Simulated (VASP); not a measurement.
Level of theory: revPBE GGA, VASP's PBE PAW potentials (set 64) (plane waves; VASP).

A VASP calculation is set up with these files.

### POSCAR
```
TaC
1
    0.0000000000     2.2464413614     2.2464413614
    2.2464413614     0.0000000000     2.2464413614
    2.2464413614     2.2464413614     0.0000000000
Ta C
1 1
Direct
  0.0000000000   0.0000000000   0.0000000000
  0.5000000000   0.5000000000   0.5000000000
```

File KPOINTS:
```
Regular mesh
0
Gamma
  14 14 14
0 0 0
```

INCAR:
```
ALGO=Normal
EDIFF=1E-7
ENCUT=520
GGA=RE
ISIF=2
ISMEAR=1
LASPH=.TRUE.
LCHARG=.FALSE.
LMAXMIX=6
LREAL=.FALSE.
LWAVE=.FALSE.
NELM=100
PREC=Accurate
SIGMA=0.1
SYSTEM=TaC
```

POTCAR, in this order: Ta_pv C (PBE.64 set). Program: vasp_std.

Output

### OSZICAR
```
       N       E                     dE             d eps       ncg     rms          rms(c)
DAV:   1     0.782825516721E+02    0.78283E+02   -0.83501E+03  2288   0.133E+03
DAV:   2    -0.215329220174E+02   -0.99815E+02   -0.96232E+02  2607   0.317E+02
DAV:   3    -0.247547158857E+02   -0.32218E+01   -0.31688E+01  2913   0.512E+01
DAV:   4    -0.248025305170E+02   -0.47815E-01   -0.47599E-01  2690   0.593E+00
DAV:   5    -0.248033205729E+02   -0.79006E-03   -0.78981E-03  2965   0.600E-01    0.240E+01
DAV:   6    -0.214639206827E+02    0.33394E+01   -0.16018E+01  2500   0.315E+01    0.916E+00
DAV:   7    -0.214122657464E+02    0.51655E-01   -0.33515E-01  2562   0.519E+00    0.561E+00
DAV:   8    -0.213902769800E+02    0.21989E-01   -0.71060E-02  2476   0.263E+00    0.404E-01
DAV:   9    -0.213890981094E+02    0.11789E-02   -0.11459E-02  2626   0.708E-01    0.211E-01
DAV:  10    -0.213888415064E+02    0.25660E-03   -0.19327E-03  2588   0.398E-01    0.322E-02
DAV:  11    -0.213888288267E+02    0.12680E-04   -0.66230E-05  2700   0.914E-02    0.198E-02
DAV:  12    -0.213888259171E+02    0.29096E-05   -0.85322E-06  2722   0.305E-02    0.883E-03
DAV:  13    -0.213888255879E+02    0.32924E-06   -0.36395E-07  2529   0.744E-03    0.656E-04
DAV:  14    -0.213888255716E+02    0.16315E-07   -0.87453E-09  1255   0.105E-03
   1 F= -.21388826E+02 E0= -.21388622E+02  d E =-.611936E-03
```

**OUTCAR**
```
------------------------ aborting loop because EDIFF is reached ----------------------------------------
  FORCE on cell =-STRESS in cart. coord.  units (eV):
  Direction    XX          YY          ZZ          XY          YZ          ZX
  --------------------------------------------------------------------------------------
  Total       -0.0061199     -0.0061199     -0.0061199      0.0000000     -0.0000000      0.0000000
  in kB       -0.4324566     -0.4324566     -0.4324566      0.0000000     -0.0000000      0.0000000
  external PRESSURE =      -0.4324566 kB  Pullay stress =       0.0000000 kB
  volume of cell :       22.67
      direct lattice vectors                 reciprocal lattice vectors
     0.000000000  2.246441361  2.246441361    -0.222574249  0.222574249  0.222574249
     2.246441361  0.000000000  2.246441361     0.222574249 -0.222574249  0.222574249
     2.246441361  2.246441361  0.000000000     0.222574249  0.222574249 -0.222574249
  FREE ENERGIE OF THE ION-ELECTRON SYSTEM (eV)
  ---------------------------------------------------
  free  energy   TOTEN  =       -21.3888255716 eV

  energy  without entropy=      -21.3882136352  energy(sigma->0) =      -21.38862159
```
(Selected blocks of OUTCAR.)

The compound is TaC in the rock salt structure. It was relaxed first. The electron count is odd and the run is not spin-polarised, which forces a metal.
